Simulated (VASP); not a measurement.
# LuSb (rocksalt type) (Fm-3m) in VASP: a series of runs

Runs on LuSb (rocksalt type). Level: PBEsol. Tasks: single point.

All numbers are computed with VASP 6.6.1; they aren't measurements. Logs are shortened: lines on timing, memory, paths and dates and some standing lists are left out, and cuts for length are marked.

## Step 1: The cell of the first run

It takes space group Fm-3m (No. 225, cubic). Conventional cell: a = 5.832 Å, b = 5.832 Å, c = 5.832 Å, α = 90.00°, β = 90.00°, γ = 90.00°. Lu (site symmetry m-3m) has 6 Sb at 2.92 Å within 3.8 Å. Within 3.8 Å of Sb (site symmetry m-3m) lie 6 Lu at 2.92 Å.

## Step 2: Single point, PBEsol (volume scaled by 0.92)

The input, INCAR:

```
  ALGO = Normal
  EDIFF = 1E-6
  ENCUT = 520
  GGA = PS
  ISIF = 2
  ISMEAR = -1
  LASPH = T
  LCHARG = F
  LREAL = F
  LWAVE = F
  NBANDS = 22
  NELM = 100
  PREC = Accurate
  SIGMA = 0.1
```

The input, KPOINTS:

```
k-points
0
Gamma
  12 12 12
```

The input, POSCAR:

```
LuSb
1.0
    0.0000000000      2.9160086563      2.9160086563
    2.9160086563      0.0000000000      2.9160086563
    2.9160086563      2.9160086563      0.0000000000
Lu Sb
1 1
Direct
    0.0000000000      0.0000000000      0.0000000000
    0.5000000000      0.5000000000      0.5000000000
```

Potentials or basis: VASP PAW PBE potentials, release 64 (Lu, Sb).

Started as:

```
$ cat potpaw_PBE.64/Lu/POTCAR potpaw_PBE.64/Sb/POTCAR > POTCAR
$ mpirun -np 1 vasp_std > vasp.out
```

OUTCAR:

```text
EDIFF = 1E-6
   ENCUT = 520
   GGA = PS
   ISIF = 2
   ISMEAR = -1
   LASPH = T
   LREAL = F
   NELM = 100
   PREC = Accurate

 ion  position               nearest neighbor table
   1  0.000  0.000  0.000-   2 2.92   2 2.92   2 2.92   2 2.92   2 2.92   2 2.92
   2  0.500  0.500  0.500-   1 2.92   1 2.92   1 2.92   1 2.92   1 2.92   1 2.92

  LATTYP: Found a face centered cubic cell.
 ALAT       =     5.8320173126

  Lattice vectors:

 A1 = (   0.0000000000,   2.9160086563,   2.9160086563)
 A2 = (   2.9160086563,   0.0000000000,   2.9160086563)
 A3 = (   2.9160086563,   2.9160086563,   0.0000000000)

Analysis of symmetry for initial positions (statically):
=====================================================================
 Subroutine PRICEL returns:
 Original cell was already a primitive cell.

 Routine SETGRP: Setting up the symmetry group for a
 face centered cubic supercell.

 Subroutine GETGRP returns: Found 48 space group operations
 (whereof 48 operations were pure point group operations)
 out of a pool of 48 trial point group operations.

The static configuration has the point symmetry O_h .

Analysis of symmetry for dynamics (positions and initial velocities):
=====================================================================
 Subroutine PRICEL returns:
 Original cell was already a primitive cell.

 Routine SETGRP: Setting up the symmetry group for a
 face centered cubic supercell.

 Subroutine GETGRP returns: Found 48 space group operations
 (whereof 48 operations were pure point group operations)
 out of a pool of 48 trial point group operations.

The dynamic configuration has the point symmetry O_h .

 Subroutine INISYM returns: Found 48 space group operations
 (whereof 48 operations are pure point group operations),
 and found     1 'primitive' translations

----------------------------------------------------------------------------------------

                                     Primitive cell

  volume of cell :      49.5903

  direct lattice vectors                    reciprocal lattice vectors
     0.000000000  2.916008656  2.916008656    -0.171467255  0.171467255  0.171467255
     2.916008656  0.000000000  2.916008656     0.171467255 -0.171467255  0.171467255
     2.916008656  2.916008656  0.000000000     0.171467255  0.171467255 -0.171467255

  length of vectors
     4.123858990  4.123858990  4.123858990     0.296989998  0.296989998  0.296989998

  position of ions in fractional coordinates (direct lattice)
     0.000000000  0.000000000  0.000000000
     0.500000000  0.500000000  0.500000000

  ion indices of the primitive-cell ions
   primitive index   ion index
                 1           1
                 2           2

----------------------------------------------------------------------------------------

 KPOINTS: k-points

Automatic generation of k-mesh.
 Grid dimensions read from file:
 generate k-points for:   12   12   12

 Generating k-lattice:

  Cartesian coordinates                     Fractional coordinates (reciprocal lattice)
    -0.014288938  0.014288938  0.014288938     0.083333333  0.000000000  0.000000000
     0.014288938 -0.014288938  0.014288938     0.000000000  0.083333333  0.000000000
     0.014288938  0.014288938 -0.014288938     0.000000000  0.000000000  0.083333333

  Length of vectors
     0.024749166  0.024749166  0.024749166

  Shift w.r.t. Gamma in fractional coordinates (k-lattice)
     0.000000000  0.000000000  0.000000000

 Subroutine IBZKPT returns following result:
 ===========================================

 Found     72 irreducible k-points:

 Following reciprocal coordinates:
            Coordinates               Weight
  0.000000  0.000000  0.000000      1.000000
  0.083333  0.000000  0.000000      8.000000
  0.166667  0.000000  0.000000      8.000000
  0.250000  0.000000  0.000000      8.000000
  0.333333  0.000000  0.000000      8.000000
  0.416667  0.000000  0.000000      8.000000
[... 16 lines left out ...]
  0.500000  0.166667  0.000000     24.000000
 -0.416667  0.166667  0.000000     24.000000
 [... further k-points ...]
   k-points           NKPTS =     72   k-points in BZ     NKDIM =     72   number of bands    NBANDS=     22
   number of dos      NEDOS =    301   number of ions     NIONS =      2
   total plane-waves  NPLWV =  32768
   dimension x,y,z NGX =    32 NGY =   32 NGZ =   32
   dimension x,y,z NGXF=    64 NGYF=   64 NGZF=   64
   ions per type =               1   1
   NGX,Y,Z   is equivalent  to a cutoff of  12.90, 12.90, 12.90 a.u.
   NGXF,Y,Z  is equivalent  to a cutoff of  25.80, 25.80, 25.80 a.u.
 SYSTEM =  unknown system
   PREC   = accura    normal or accurate (medium, high low for compatibility)
   ISTART =      0    job   : 0-new  1-cont  2-samecut
   ICHARG =      2    charge: 1-file 2-atom 10-const
   ISPIN  =      1    spin polarized calculation?
   LNONCOLLINEAR =      F non collinear calculations
   LSORBIT =      F    spin-orbit coupling
   LASPH  =      T    aspherical Exc in radial PAW
   ENCUT  =  520.0 eV  38.22 Ry    6.18 a.u.   7.67  7.67  7.67*2*pi/ulx,y,z
   NELM   =    100;   NELMIN=  2; NELMDL= -5     # of ELM steps
   EDIFF  = 0.1E-05   stopping-criterion for ELM
   LREAL  =      F    real-space projection
   EDIFFG = 0.1E-04   stopping-criterion for IOM
   NSW    =      0    number of steps for IOM
   IBRION =     -1    ionic relax: 0-MD 1-quasi-New 2-CG
   NFREE  =      0    steps in history (QN), initial steepest desc. (CG)
   ISIF   =      2    stress and relaxation
   ISYM   =      2    0-nonsym 1-usesym 2-fastsym
   POTIM  = 0.5000    time-step for ionic-motion
   TEBEG  =    0.0;   TEEND  =   0.0 temperature during run
   PSTRESS=    0.0 pullay stress
   NELECT =      30.0000    total number of electrons
   NUPDOWN=      -1.0000    fix difference up-down
   EMIN   =  10.00;   EMAX   =-10.00  energy-range for DOS
   EFERMI =   0.00;   METHOD = LEGACY
   ISMEAR =    -1;   SIGMA  =   0.10  broadening in eV -4-tet -1-fermi 0-gaus
   EFERMI_NEDOS =   21; number of points for ismear=-14 and -15
   IALGO  =     38    algorithm
   IMIX   =      4    mixing-type and parameters
     AMIX     =   0.40;   BMIX     =  1.00
     AMIX_MAG =   1.60;   BMIX_MAG =  1.00
  volume/ion in A,a.u.               =      24.80       167.33
  Fermi-wavevector in a.u.,A,eV,Ry     =   1.384575  2.616467 26.083015  1.917048
  Thomas-Fermi vector in A             =   2.509066
   LORBIT       =      0    0 simple, 1 ext, 2 COOP (PROOUT), +10 PAW based schemes
   GGA     = PS    functional components
   LHFCALC =     F    Hartree Fock is set to
   AEXX    =    0.0000 exact exchange contribution
   IVDW    =     0    specifies the selected vdW correction
   LEPSILON=     F    determine dielectric tensor
   LRPA    =     F    only Hartree local field effects (RPA)
 non-spin polarized calculation
  energy-cutoff  :      520.00
  volume of cell :       49.59
 maximum number of plane-waves:      1363
   NGX = 15   NGY = 15   NGZ = 15

 number of electron      30.0000007 magnetization

 Free energy of the ion-electron system (eV)
  ---------------------------------------------------
  ext. energy  EPLUGINS =         0.00000000
  ---------------------------------------------------
  free energy    TOTEN  =       -11.46283637 eV

  energy without entropy =      -11.45184160  energy(sigma->0) =      -11.45733899

 E-fermi :   5.7146     XC(G=0): -11.0138

 val. band max:        5.5972856405   @ k =   0.1667   0.0833   0.0000
 cond. band min:       5.7162106880   @ k =   0.2500   0.2500   0.0000
 fundamental gap:      0.1189250475
 Fermi energy:         5.7146114766

 k-point     1 :       0.0000    0.0000    0.0000
  band No.  band energies     occupation
      1     -50.4270      2.00000
      2     -21.1090      2.00000
      3     -21.1090      2.00000
      4     -21.1090      2.00000
      5      -5.2059      2.00000
      6       0.7654      2.00000
[... 14 lines left out ...]
     21      10.5885      0.00000
     22      12.5244      0.00000

 k-point     2 :       0.0833    0.0000    0.0000
  band No.  band energies     occupation
      1     -50.4268      2.00000
      2     -21.1165      2.00000
      3     -21.1092      2.00000
      4     -21.1092      2.00000
      5      -5.1078      2.00000
      6       0.7634      2.00000
[... 14 lines left out ...]
     21      11.1744      0.00000
     22      12.8230      0.00000

 k-point     3 :       0.1667    0.0000    0.0000
  band No.  band energies     occupation
      1     -50.4263      2.00000
      2     -21.1368      2.00000
      3     -21.1098      2.00000
      4     -21.1098      2.00000
      5      -4.8216      2.00000
      6       0.7573      2.00000
[... 14 lines left out ...]
     21      12.3701      0.00000
     22      13.5425      0.00000

 k-point     4 :       0.2500    0.0000    0.0000
  band No.  band energies     occupation
      1     -50.4257      2.00000
      2     -21.1643      2.00000
      3     -21.1106      2.00000
      4     -21.1106      2.00000
      5      -4.3733      2.00000
      6       0.7470      2.00000
[... 14 lines left out ...]
     21      12.6264      0.00000
     22      14.3530      0.00000

 k-point     5 :       0.3333    0.0000    0.0000
  band No.  band energies     occupation
      1     -50.4251      2.00000
      2     -21.1915      2.00000
      3     -21.1113      2.00000
      4     -21.1113      2.00000
      5      -3.8186      2.00000
      6       0.7269      2.00000
[... 14 lines left out ...]
     21      12.1868      0.00000
     22      14.5281      0.00000

 k-point     6 :       0.4167    0.0000    0.0000
  band No.  band energies     occupation
      1     -50.4246      2.00000
      2     -21.2113      2.00000
      3     -21.1119      2.00000
      4     -21.1119      2.00000
      5      -3.2815      2.00000
      6       0.6312      2.00000
[... 14 lines left out ...]
     21      12.4542      0.00000
     22      14.4478      0.00000

 k-point     7 :       0.5000    0.0000    0.0000
  band No.  band energies     occupation
      1     -50.4245      2.00000
      2     -21.2185      2.00000
      3     -21.1121      2.00000
      4     -21.1121      2.00000
      5      -3.0298      2.00000
      6       0.4163      2.00000
[... 324 lines left out ...]
      6       0.7659      2.00000
[... 14 lines left out ...]
     21      13.4270      0.00000
     22      14.6023      0.00000

 k-point    21 :       0.3333    0.1667    0.0000
  band No.  band energies     occupation
      1     -50.4250      2.00000
      2     -21.1722      2.00000
      3     -21.1234      2.00000
      4     -21.1207      2.00000
      5      -4.0022      2.00000
      6       0.7589      2.00000
[... 14 lines left out ...]
     21      12.2296      0.00000
     22      14.6043      0.00000

 k-point    22 :       0.4167    0.1667    0.0000
  band No.  band energies     occupation
      1     -50.4245      2.00000
      2     -21.1930      2.00000
      3     -21.1243      2.00000
      4     -21.1231      2.00000
      5      -3.5328      2.00000
      6       0.7503      2.00000
[... 14 lines left out ...]
     21      12.4635      0.00000
     22      14.2421      0.00000

 k-point    23 :       0.5000    0.1667    0.0000
  band No.  band energies     occupation
      1     -50.4242      2.00000
      2     -21.2054      2.00000
      3     -21.1291      2.00000
      4     -21.1206      2.00000
      5      -3.1535      2.00000
      6       0.7365      2.00000
[... 14 lines left out ...]
     21      12.2674      0.00000
     22      14.7531      0.00000

 k-point    24 :      -0.4167    0.1667    0.0000
  band No.  band energies     occupation
      1     -50.4241      2.00000
      2     -21.2066      2.00000
      3     -21.1335      2.00000
      4     -21.1167      2.00000
      5      -3.0676      2.00000
      6       0.7258      2.00000
[... 14 lines left out ...]
     21      12.1302      0.00000
     22      14.9949      0.00000

 [... further k-points ...]

------------------------ aborting loop because EDIFF is reached ----------------------------------------

  FORCE on cell =-STRESS in cart. coord.  units (eV):
  Direction    XX          YY          ZZ          XY          YZ          ZX
  --------------------------------------------------------------------------------------
  -------------------------------------------------------------------------------------
  Total        2.1449705      2.1449705      2.1449705      0.0000000      0.0000000     -0.0000000
  in kB       69.3003589     69.3003589     69.3003589      0.0000000      0.0000000     -0.0000000
  external PRESSURE =      69.3003589 kB  Pullay stress =       0.0000000 kB

 VOLUME and BASIS-vectors are now :
 -----------------------------------------------------------------------------
  energy-cutoff  :      520.00
  volume of cell :       49.59
      direct lattice vectors                 reciprocal lattice vectors
     0.000000000  2.916008656  2.916008656    -0.171467255  0.171467255  0.171467255
     2.916008656  0.000000000  2.916008656     0.171467255 -0.171467255  0.171467255
     2.916008656  2.916008656  0.000000000     0.171467255  0.171467255 -0.171467255

 POSITION                                       TOTAL-FORCE (eV/Angst)
 -----------------------------------------------------------------------------------
      0.00000      0.00000      0.00000        -0.000000     -0.000000     -0.000000
      2.91601      2.91601      2.91601         0.000000      0.000000      0.000000
 -----------------------------------------------------------------------------------
    total drift:                                0.000000     -0.000000     -0.000000

  FREE ENERGIE OF THE ION-ELECTRON SYSTEM (eV)
  ---------------------------------------------------
  free  energy   TOTEN  =       -11.4628363716 eV

  energy  without entropy=      -11.4518416020  energy(sigma->0) =      -11.45733899
```

Run time: 35 s. Hardware: 1 thread of Intel Xeon Platinum 8488C (Sapphire Rapids), shared host; peak memory 0.24 GiB.

Results:

```yaml
Free_energy: -11.4628 eV
Pressure: 6.9 GPa
Band_gap_on_the_k_mesh: zero (band 15 reaches 6.90 eV, above the bottom of band 16 at 4.97 eV)
```

Levels at points of the mesh, in eV from the Fermi level:
```tsv
k point	band 13	band 14	band 15	band 16	band 17	band 18
(0.00, 0.00, 0.00)	1.18	1.18	1.18	1.22	1.22	1.22
(0.50, 0.00, 0.00)	-4.86	-2.00	-2.00	3.50	3.56	3.56
(0.50, 0.50, 0.00)	-3.50	-0.78	-0.74	-0.74	2.25	3.23
```

Caveat: the cell differs from its parent crystal (volume scaled by 0.92); the PAW data sets were made with another functional, which shifts forces and pressure a little; spin-orbit coupling is left out, which moves the levels of the heavy elements.

## Step 3: Single point, PBEsol

This run uses another cell than the first one, of 26.95 Å³/atom, 1.087 times its volume.

The input, INCAR:

```
SYSTEM = LuSb
PREC = Accurate
ENCUT = 520
EDIFF = 1E-6
ISMEAR = -1
SIGMA = 0.1
LREAL = .FALSE.
LASPH = .TRUE.
NELM = 60
ALGO = Normal
ISIF = 2
LWAVE = .FALSE.
LCHARG = .FALSE.
GGA = PS
NBANDS = 22
```

The input, KPOINTS:

```
Automatic mesh
0
G
  12 12 12
  0 0 0
```

The input, POSCAR:

```
LuSb
1.0
    0.0000000000      2.9981926357      2.9981926357
    2.9981926357      0.0000000000      2.9981926357
    2.9981926357      2.9981926357      0.0000000000
Lu Sb
1 1
Direct
    0.0000000000      0.0000000000      0.0000000000
    0.5000000000      0.5000000000      0.5000000000
```

Potentials or basis: VASP PAW PBE potentials, release 64 (Lu, Sb).

Started as:

```
$ cat potpaw_PBE.64/Lu/POTCAR potpaw_PBE.64/Sb/POTCAR > POTCAR
$ mpirun -np 1 vasp_std > vasp.out
```

Run time: 35 s. Hardware: 1 thread of Intel Xeon Platinum 8488C (Sapphire Rapids), shared host; peak memory 0.24 GiB.

It converged, with:

* Free energy: -11.5548 eV
* Pressure: 0.3 GPa
* Band gap on the k mesh: zero (band 15 reaches 6.04 eV, above the bottom of band 16 at 4.49 eV)

Levels at points of the mesh, in eV from the Fermi level:
```tsv
k point	band 11	band 12	band 13	band 14	band 15	band 16	band 17	band 18	band 19	band 20
(0.00, 0.00, 0.00)	-5.12	-5.12	0.97	0.97	0.97	1.20	1.20	1.20	2.00	2.00
(0.50, 0.00, 0.00)	-5.12	-5.10	-5.01	-1.88	-1.88	3.23	3.34	3.34	3.47	6.12
(0.50, 0.50, 0.00)	-5.13	-5.13	-3.38	-0.85	-0.85	-0.59	1.80	2.99	4.17	4.17
```

Caveat: the PAW data sets were made with another functional, which shifts forces and pressure a little; spin-orbit coupling is left out, which moves the levels of the heavy elements.
